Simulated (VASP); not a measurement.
Input for VASP

**INCAR**
```
SYSTEM = MgB2
PREC = Accurate
ENCUT = 520
EDIFF = 1E-6
NELM = 60
ALGO = Normal
LREAL = .FALSE.
LASPH = .TRUE.
ISMEAR = 1
SIGMA = 0.1
GGA = PE
LWAVE = .FALSE.
LCHARG = .FALSE.
ISIF = 2
```

**POSCAR**
```
MgB2
1
    1.5759000000    -2.7295380000     0.0000000000
    1.5759000000     2.7295380000     0.0000000000
    0.0000000000     0.0000000000     3.5904000000
Mg B
1 2
Direct
  0.0000000000   0.0000000000   0.0000000000
  0.3333330000   0.6666670000   0.5000000000
  0.6666670000   0.3333330000   0.5000000000
```

KPOINTS:
```
Automatic mesh
0
Gamma
8 8 7
0 0 0
```

POTCAR, in this order: B Mg (PBE.64 set). Program: vasp_std.

The resulting files:

### standard output
```
 POSCAR found type information on POSCAR MgB
 POSCAR found :  2 types and       3 ions
 Reading from existing POTCAR
 Reading from existing POTCAR
 WARNING: type information on POSCAR and POTCAR are incompatible
 POTCAR overwrites the type information in POSCAR
 typ   1 type information:  Mg B
 WARNING: type information on POSCAR and POTCAR are incompatible
 POTCAR overwrites the type information in POSCAR
 typ   2 type information:  B  Mg
 LDA part: xc-table for (Slater+PW92), standard interpolation

 -----------------------------------------------------------------------------
|                                                                             |
|           W    W    AA    RRRRR   N    N  II  N    N   GGGG   !!!           |
|           W    W   A  A   R    R  NN   N  II  NN   N  G    G  !!!           |
|           W    W  A    A  R    R  N N  N  II  N N  N  G       !!!           |
|           W WW W  AAAAAA  RRRRR   N  N N  II  N  N N  G  GGG   !            |
|           WW  WW  A    A  R   R   N   NN  II  N   NN  G    G                |
|           W    W  A    A  R    R  N    N  II  N    N   GGGG   !!!           |
|                                                                             |
|     The distance between some ions is very small. Please check the          |
|     nearest-neighbor list in the OUTCAR file.                               |
|     I HOPE YOU KNOW WHAT YOU ARE DOING!                                     |
|                                                                             |
 -----------------------------------------------------------------------------

 POSCAR, INCAR and KPOINTS ok, starting setup
 WAVECAR not read
 entering main loop
       N       E                     dE             d eps       ncg     rms          rms(c)
DAV:   1     0.154875936151E+02    0.15488E+02   -0.27825E+03   560   0.782E+02
DAV:   2     0.196837268268E+01   -0.13519E+02   -0.13130E+02   805   0.794E+01
DAV:   3     0.168132181164E+01   -0.28705E+00   -0.28273E+00   798   0.126E+01
DAV:   4     0.168047174729E+01   -0.85006E-03   -0.85003E-03   861   0.637E-01
DAV:   5     0.168047133037E+01   -0.41692E-06   -0.41802E-06   889   0.123E-02    0.345E+00
DAV:   6     0.236472356284E+01    0.68425E+00   -0.19114E+00   665   0.717E+00    0.153E+00
DAV:   7     0.247481097284E+01    0.11009E+00   -0.14402E-01   875   0.247E+00    0.781E-01
DAV:   8     0.250839421027E+01    0.33583E-01   -0.23567E-02   609   0.121E+00    0.897E-02
DAV:   9     0.250862137049E+01    0.22716E-03   -0.40103E-03   833   0.383E-01    0.605E-02
DAV:  10     0.250876973226E+01    0.14836E-03   -0.53349E-04   679   0.139E-01    0.165E-02
DAV:  11     0.250876985401E+01    0.12175E-06   -0.24476E-05   840   0.357E-02    0.437E-03
DAV:  12     0.250877088961E+01    0.10356E-05   -0.14903E-06   651   0.856E-03    0.931E-04
DAV:  13     0.250877094199E+01    0.52385E-07   -0.11694E-07   427   0.261E-03
   1 F= 0.25087709E+01 E0= 0.25092560E+01  d E =-.145526E-02
```

**OUTCAR**
```
------------------------ aborting loop because EDIFF is reached ----------------------------------------
  FORCE on cell =-STRESS in cart. coord.  units (eV):
  Direction    XX          YY          ZZ          XY          YZ          ZX
  --------------------------------------------------------------------------------------
  Total       25.7672703     25.7672539     -7.0630597      0.0000000     -0.0000000     -0.0000000
  in kB     1336.5597054   1336.5588557   -366.3640291      0.0000000     -0.0000000     -0.0000000
  external PRESSURE =     768.9181773 kB  Pullay stress =       0.0000000 kB
  volume of cell :       30.89
      direct lattice vectors                 reciprocal lattice vectors
     1.575900000 -2.729538000  0.000000000     0.317279015 -0.183181183  0.000000000
     1.575900000  2.729538000  0.000000000     0.317279015  0.183181183  0.000000000
     0.000000000  0.000000000  3.590400000     0.000000000  0.000000000  0.278520499
 POSITION                                       TOTAL-FORCE (eV/Angst)
 -----------------------------------------------------------------------------------
      0.00000      0.00000      0.00000        -0.000000     -0.000000      0.000000
      1.57590      0.90985      1.79520        -0.000000      0.000000      0.000000
      1.57590     -0.90985      1.79520         0.000000      0.000000      0.000000
 -----------------------------------------------------------------------------------
    total drift:                               -0.000000      0.000000     -0.000000
  FREE ENERGIE OF THE ION-ELECTRON SYSTEM (eV)
  ---------------------------------------------------
  free  energy   TOTEN  =         2.5087709420 eV

  energy  without entropy=        2.5102262038  energy(sigma->0) =        2.50925603
```
(Selected blocks of OUTCAR.)

Question: Read the log: what went wrong, and how is it fixed?

Answer: The cause: POTCAR lists the elements in another order than POSCAR. The run ends without an error. Against the sound run, the pressure rises by 86.27 GPa. To mend it, use POTCAR Mg B of the PBE.64 set.

The mended run (PBE GGA, plane waves, VASP's PBE PAW potentials (set 64)) converges, and its OSZICAR ends with
```
   1 F= -.15252982E+02 E0= -.15252866E+02  d E =-.347025E-03
```

The compound is MgB2 in the AlB2 type structure. The cell was not relaxed at this level. The mended run has 8 valence electrons per cell; the swapped potentials gave 7.
